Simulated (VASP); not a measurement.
These are r2SCAN meta-GGA, VASP's PBE PAW potentials (set 64) (plane waves; VASP 6.6.1) values and carry that method's errors.

VASP ran on this input.

**POSCAR**
```
CdI2
1
    2.1428263400    -3.7114843900     0.0000000000
    2.1428263400     3.7114843900     0.0000000000
    0.0000000000     0.0000000000     7.0640959908
Cd I
1 2
Direct
  0.0000000000   0.0000000000   0.0000000000
  0.3333330000   0.6666670000   0.2429365686
  0.6666670000   0.3333330000   0.7570634314
```

KPOINTS:
```
Regular mesh
0
G
  6 6 3
0 0 0
```

INCAR:
```
SYSTEM = CdI2
PREC = Accurate; ENCUT = 530; LREAL = .FALSE.
LASPH = .TRUE.
EDIFF = 1E-7; NELM = 100; ALGO = Normal
LMAXMIX = 4; LMIXTAU = .TRUE.
ISMEAR = 0; SIGMA = 0.05
METAGGA = R2SCAN
IBRION = 6; NSW = 1; ISIF = 3
POTIM = 0.015; NFREE = 2
LWAVE = .FALSE.; LCHARG = .FALSE.
KBLOWUP = .FALSE.
```

POTCAR, in this order: Cd I (PBE.64 set). Program: vasp_std.

Output

OSZICAR:
```
...
DAV:   9    -0.713697468808E+02   -0.58416E-06   -0.10410E-06  1180   0.114E-02    0.342E-04
DAV:  10    -0.713697471392E+02   -0.25846E-06   -0.18189E-07  1176   0.463E-03    0.105E-04
DAV:  11    -0.713697471422E+02   -0.29440E-08   -0.18760E-08   613   0.144E-03
  15 F= -.71369747E+02 E0= -.71369747E+02  d E =-.244017E-14
       N       E                     dE             d eps       ncg     rms          rms(c)
DAV:   1    -0.713593231824E+02    0.10424E-01   -0.47364E+00   583   0.132E+01    0.223E-01
DAV:   2    -0.713661206200E+02   -0.67974E-02   -0.30454E-02   698   0.139E+00    0.903E-02
DAV:   3    -0.713690563896E+02   -0.29358E-02   -0.38315E-03   586   0.562E-01    0.499E-02
DAV:   4    -0.713685978529E+02    0.45854E-03   -0.14595E-03   643   0.369E-01    0.353E-02
DAV:   5    -0.713692939333E+02   -0.69608E-03   -0.88104E-04   592   0.272E-01    0.133E-02
DAV:   6    -0.713693656815E+02   -0.71748E-04   -0.96074E-05   737   0.859E-02    0.904E-03
DAV:   7    -0.713693786557E+02   -0.12974E-04   -0.16873E-05   623   0.394E-02    0.410E-03
DAV:   8    -0.713693864794E+02   -0.78237E-05   -0.57852E-06   624   0.245E-02    0.297E-03
DAV:   9    -0.713693874277E+02   -0.94827E-06   -0.64208E-07   590   0.804E-03    0.204E-03
DAV:  10    -0.713693876263E+02   -0.19864E-06   -0.99626E-08   516   0.349E-03    0.829E-04
DAV:  11    -0.713693873488E+02    0.27755E-06   -0.10184E-07   467   0.347E-03    0.302E-04
DAV:  12    -0.713693875980E+02   -0.24924E-06   -0.53033E-08   322   0.260E-03    0.313E-04
DAV:  13    -0.713693874572E+02    0.14083E-06   -0.94617E-09   300   0.974E-04    0.200E-04
DAV:  14    -0.713693874787E+02   -0.21523E-07   -0.98178E-10   295   0.285E-04
  16 F= -.71369387E+02 E0= -.71369387E+02  d E =-.545386E-14
       N       E                     dE             d eps       ncg     rms          rms(c)
DAV:   1    -0.713498034419E+02    0.19584E-01   -0.94970E+00   591   0.187E+01    0.426E-01
DAV:   2    -0.713590752385E+02   -0.92718E-02   -0.72774E-02   650   0.216E+00    0.159E-01
DAV:   3    -0.713688856937E+02   -0.98105E-02   -0.10314E-02   599   0.893E-01    0.883E-02
DAV:   4    -0.713679372629E+02    0.94843E-03   -0.26788E-03   699   0.479E-01    0.641E-02
DAV:   5    -0.713693177044E+02   -0.13804E-02   -0.14664E-03   584   0.334E-01    0.264E-02
DAV:   6    -0.713693119897E+02    0.57147E-05   -0.31841E-04   734   0.156E-01    0.285E-02
DAV:   7    -0.713693620121E+02   -0.50022E-04   -0.42623E-05   603   0.506E-02    0.103E-02
DAV:   8    -0.713693822161E+02   -0.20204E-04   -0.17808E-05   585   0.443E-02    0.631E-03
DAV:   9    -0.713693872270E+02   -0.50108E-05   -0.39347E-06   621   0.179E-02    0.460E-03
DAV:  10    -0.713693874106E+02   -0.18356E-06   -0.16569E-07   537   0.426E-03    0.273E-03
DAV:  11    -0.713693874360E+02   -0.25491E-07   -0.31444E-07   596   0.458E-03
  17 F= -.71369387E+02 E0= -.71369387E+02  d E =-.545738E-14
       N       E                     dE             d eps       ncg     rms          rms(c)
DAV:   1    -0.713638238712E+02    0.55635E-02   -0.25587E+00  1921   0.101E+01    0.241E-01
DAV:   2    -0.713676490842E+02   -0.38252E-02   -0.24212E-02  2303   0.122E+00    0.844E-02
DAV:   3    -0.713697007780E+02   -0.20517E-02   -0.25524E-03  2079   0.452E-01    0.509E-02
DAV:   4    -0.713693667168E+02    0.33406E-03   -0.80469E-04  2417   0.261E-01    0.301E-02
DAV:   5    -0.713697572322E+02   -0.39052E-03   -0.69183E-04  1952   0.231E-01    0.128E-02
DAV:   6    -0.713698170112E+02   -0.59779E-04   -0.68311E-05  2538   0.656E-02    0.676E-03
DAV:   7    -0.713698281265E+02   -0.11115E-04   -0.16513E-05  1969   0.418E-02    0.493E-03
DAV:   8    -0.713698317554E+02   -0.36290E-05   -0.16755E-06  2077   0.114E-02    0.318E-03
DAV:   9    -0.713698319536E+02   -0.19821E-06   -0.69977E-07  2107   0.830E-03    0.117E-03
DAV:  10    -0.713698321871E+02   -0.23342E-06   -0.29566E-07  1950   0.596E-03    0.264E-04
DAV:  11    -0.713698322533E+02   -0.66208E-07   -0.89378E-08  1486   0.329E-03
  18 F= -.71369832E+02 E0= -.71369832E+02  d E =-.240096E-14
       N       E                     dE             d eps       ncg     rms          rms(c)
DAV:   1    -0.713670381393E+02    0.27940E-02   -0.41691E-01  1905   0.274E+00    0.219E-01
DAV:   2    -0.713697492321E+02   -0.27111E-02   -0.12038E-02  2138   0.677E-01    0.700E-02
DAV:   3    -0.713697140989E+02    0.35133E-04   -0.50088E-04  2150   0.174E-01    0.442E-02
DAV:   4    -0.713694901120E+02    0.22399E-03   -0.88939E-04  1929   0.248E-01    0.203E-02
DAV:   5    -0.713698267931E+02   -0.33668E-03   -0.43016E-04  1922   0.171E-01    0.402E-03
DAV:   6    -0.713698314608E+02   -0.46677E-05   -0.10552E-05  2555   0.241E-02    0.478E-03
DAV:   7    -0.713698309586E+02    0.50229E-06   -0.13861E-06  2008   0.114E-02    0.258E-03
DAV:   8    -0.713698318881E+02   -0.92954E-06   -0.12798E-06  1948   0.113E-02    0.949E-04
DAV:   9    -0.713698322348E+02   -0.34670E-06   -0.28851E-07  2075   0.494E-03    0.732E-04
DAV:  10    -0.713698322515E+02   -0.16704E-07   -0.53930E-09  1013   0.659E-04
  19 F= -.71369832E+02 E0= -.71369832E+02  d E =-.240135E-14
       N       E                     dE             d eps       ncg     rms          rms(c)
DAV:   1    -0.713682798728E+02    0.15524E-02   -0.36659E-01   578   0.276E+00    0.170E-01
DAV:   2    -0.713693269702E+02   -0.10471E-02   -0.10771E-02   680   0.635E-01    0.695E-02
DAV:   3    -0.713696708911E+02   -0.34392E-03   -0.37256E-04   643   0.165E-01    0.454E-02
DAV:   4    -0.713694051548E+02    0.26574E-03   -0.29648E-04   599   0.144E-01    0.139E-02
DAV:   5    -0.713694717987E+02   -0.66644E-04   -0.34740E-04   583   0.158E-01    0.724E-03
DAV:   6    -0.713695122086E+02   -0.40410E-04   -0.89862E-05   586   0.790E-02    0.104E-02
DAV:   7    -0.713695168467E+02   -0.46381E-05   -0.75711E-07   824   0.648E-03    0.118E-02
DAV:   8    -0.713694815543E+02    0.35292E-04   -0.25407E-06   593   0.111E-02    0.474E-03
DAV:   9    -0.713694878418E+02   -0.62875E-05   -0.58735E-07   650   0.579E-03    0.300E-03
DAV:  10    -0.713694831753E+02    0.46665E-05   -0.37005E-07   562   0.515E-03    0.143E-03
DAV:  11    -0.713694862632E+02   -0.30880E-05   -0.17966E-07   444   0.336E-03    0.620E-04
DAV:  12    -0.713694849045E+02    0.13588E-05   -0.86693E-08   442   0.253E-03    0.544E-04
DAV:  13    -0.713694846724E+02    0.23208E-06   -0.34027E-09   298   0.433E-04    0.412E-04
DAV:  14    -0.713694852449E+02   -0.57250E-06   -0.41042E-09   298   0.548E-04    0.273E-04
DAV:  15    -0.713694845099E+02    0.73497E-06   -0.12555E-09   297   0.344E-04    0.129E-04
DAV:  16    -0.713694847318E+02   -0.22184E-06   -0.65423E-10   295   0.223E-04    0.860E-05
DAV:  17    -0.713694847590E+02   -0.27231E-07   -0.59274E-11   295   0.611E-05
  20 F= -.71369485E+02 E0= -.71369485E+02  d E =-.461475E-15
       N       E                     dE             d eps       ncg     rms          rms(c)
DAV:   1    -0.713653532257E+02    0.41315E-02   -0.75451E-01   578   0.389E+00    0.385E-01
DAV:   2    -0.713684993301E+02   -0.31461E-02   -0.21142E-02   687   0.887E-01    0.114E-01
DAV:   3    -0.713694778214E+02   -0.97849E-03   -0.89563E-04   610   0.247E-01    0.836E-02
DAV:   4    -0.713694206040E+02    0.57217E-04   -0.30060E-04   731   0.137E-01    0.303E-02
DAV:   5    -0.713694785266E+02   -0.57923E-04   -0.33457E-04   583   0.157E-01    0.119E-02
DAV:   6    -0.713695249866E+02   -0.46460E-04   -0.11371E-04   584   0.853E-02    0.151E-02
DAV:   7    -0.713695198177E+02    0.51689E-05   -0.22305E-06   767   0.118E-02    0.130E-02
DAV:   8    -0.713695331854E+02   -0.13368E-04   -0.21211E-05   585   0.399E-02    0.464E-03
DAV:   9    -0.713695352204E+02   -0.20351E-05   -0.25877E-06   585   0.148E-02    0.275E-03
DAV:  10    -0.713695353655E+02   -0.14509E-06   -0.26111E-07   653   0.458E-03    0.164E-03
DAV:  11    -0.713695354392E+02   -0.73679E-07   -0.26985E-08   325   0.146E-03
  21 F= -.71369535E+02 E0= -.71369535E+02  d E =-.191484E-13
```

OUTCAR:
```
------------------------ aborting loop because EDIFF is reached ----------------------------------------
  FORCE on cell =-STRESS in cart. coord.  units (eV):
  Direction    XX          YY          ZZ          XY          YZ          ZX
  --------------------------------------------------------------------------------------
  Total        0.2003735      0.2003735      0.2964121      0.0000000      0.0000000      0.0000000
  in kB        2.8571272      2.8571277      4.2265438      0.0000000      0.0000000      0.0000000
  external PRESSURE =       3.3135996 kB  Pullay stress =       0.0000000 kB
  volume of cell :      112.36
      direct lattice vectors                 reciprocal lattice vectors
     2.142826340 -3.711484390  0.000000000     0.233336687 -0.134716989  0.000000000
     2.142826340  3.711484390  0.000000000     0.233336687  0.134716989  0.000000000
     0.000000000  0.000000000  7.064095991     0.000000000  0.000000000  0.141560930
 POSITION                                       TOTAL-FORCE (eV/Angst)
 -----------------------------------------------------------------------------------
      0.00000      0.00000      0.00000        -0.000000      0.000000     -0.038285
      2.14283      1.23716      1.70113         0.000000     -0.000000      0.058721
      2.14283     -1.23716      5.34797        -0.000000      0.000000     -0.020436
 -----------------------------------------------------------------------------------
    total drift:                               -0.000000      0.000003     -0.000337
  FREE ENERGIE OF THE ION-ELECTRON SYSTEM (eV)
  ---------------------------------------------------
  free  energy   TOTEN  =       -71.3695354392 eV

  energy  without entropy=      -71.3695354392  energy(sigma->0) =      -71.36953544

   1 f  =    3.996266 THz    25.109277 2PiTHz  133.301071 cm-1    16.527219 meV
             X         Y         Z           dx          dy          dz
      0.000000  0.000000  0.000000     0.000000   -0.000000   -0.833019
      2.142826  1.237164  1.716127     0.000000    0.000000    0.391203
      2.142826 -1.237164  5.347969    -0.000000    0.000000    0.391203

   2 f  =    3.240979 THz    20.363673 2PiTHz  108.107428 cm-1    13.403607 meV
             X         Y         Z           dx          dy          dz
      0.000000  0.000000  0.000000     0.000000    0.000000    0.000000
      2.142826  1.237164  1.716127     0.000000    0.000000    0.707107
      2.142826 -1.237164  5.347969    -0.000000   -0.000000   -0.707107

   3 f  =    2.449294 THz    15.389368 2PiTHz   81.699652 cm-1    10.129461 meV
             X         Y         Z           dx          dy          dz
      0.000000  0.000000  0.000000    -0.000000    0.832282    0.000000
      2.142826  1.237164  1.716127     0.000000   -0.391986    0.000000
      2.142826 -1.237164  5.347969     0.000000   -0.391986    0.000000

   4 f  =    2.449294 THz    15.389367 2PiTHz   81.699646 cm-1    10.129461 meV
             X         Y         Z           dx          dy          dz
      0.000000  0.000000  0.000000    -0.832282   -0.000000   -0.000000
      2.142826  1.237164  1.716127     0.391986    0.000000    0.000000
      2.142826 -1.237164  5.347969     0.391986    0.000000   -0.000000

   5 f  =    1.614356 THz    10.143299 2PiTHz   53.849125 cm-1     6.676438 meV
             X         Y         Z           dx          dy          dz
      0.000000  0.000000  0.000000     0.000000    0.000000    0.000000
      2.142826  1.237164  1.716127    -0.000000    0.707107    0.000000
      2.142826 -1.237164  5.347969     0.000000   -0.707107    0.000000

   6 f  =    1.614356 THz    10.143298 2PiTHz   53.849121 cm-1     6.676437 meV
             X         Y         Z           dx          dy          dz
      0.000000  0.000000  0.000000     0.000000    0.000000    0.000000
      2.142826  1.237164  1.716127     0.707107    0.000000    0.000000
      2.142826 -1.237164  5.347969    -0.707107   -0.000000    0.000000

   7 f/i=    0.000945 THz     0.005936 2PiTHz    0.031511 cm-1     0.003907 meV
             X         Y         Z           dx          dy          dz
      0.000000  0.000000  0.000000    -0.554344    0.002922    0.000000
      2.142826  1.237164  1.716127    -0.588504    0.003102    0.000000
      2.142826 -1.237164  5.347969    -0.588504    0.003102    0.000000

   8 f/i=    0.000945 THz     0.005936 2PiTHz    0.031511 cm-1     0.003907 meV
             X         Y         Z           dx          dy          dz
      0.000000  0.000000  0.000000     0.002922    0.554344   -0.000000
      2.142826  1.237164  1.716127     0.003102    0.588504   -0.000000
      2.142826 -1.237164  5.347969     0.003102    0.588504   -0.000000

   9 f/i=    0.003772 THz     0.023699 2PiTHz    0.125816 cm-1     0.015599 meV
             X         Y         Z           dx          dy          dz
      0.000000  0.000000  0.000000    -0.000000   -0.000000   -0.553245
      2.142826  1.237164  1.716127    -0.000000   -0.000000   -0.589033
      2.142826 -1.237164  5.347969    -0.000000   -0.000000   -0.589033

 ELASTIC MODULI CONTR FROM IONIC RELAXATION (kBar)
 Direction    XX          YY          ZZ          XY          YZ          ZX
 --------------------------------------------------------------------------------
 XX        -108.8058   -107.4480   -189.1488      0.0000      6.8210     -0.0000
 YY        -107.4480   -108.8058   -189.1488      0.0000     -6.8210     -0.0000
 ZZ        -189.1488   -189.1488   -330.8823      0.0000     -0.0000     -0.0000
 XY           0.0000      0.0000      0.0000     -0.6789      0.0000      6.8210
 YZ           6.8210     -6.8210     -0.0000      0.0000    -68.5290     -0.0000
 ZX          -0.0000     -0.0000     -0.0000      6.8210     -0.0000    -68.5288
 --------------------------------------------------------------------------------

 TOTAL ELASTIC MODULI (kBar)
 Direction    XX          YY          ZZ          XY          YZ          ZX
 --------------------------------------------------------------------------------
 XX         411.2083    158.3815     53.9850      0.0000      2.6680     -0.0000
 YY         158.3815    411.2085     53.9850      0.0000     -2.6680     -0.0000
 ZZ          53.9850     53.9850    145.1917      0.0000     -0.0000     -0.0000
 XY           0.0000      0.0000      0.0000    126.4135      0.0000      2.6679
 YZ           2.6680     -2.6680     -0.0000      0.0000     34.2071     -0.0000
 ZX          -0.0000     -0.0000     -0.0000      2.6679     -0.0000     34.2072
 --------------------------------------------------------------------------------
```
(Selected blocks of OUTCAR.)

Tensors are in the Cartesian frame of the cell as typed.

The compound is CdI2 in the 1T layered structure. It was relaxed first, which changed the volume by +5 %.
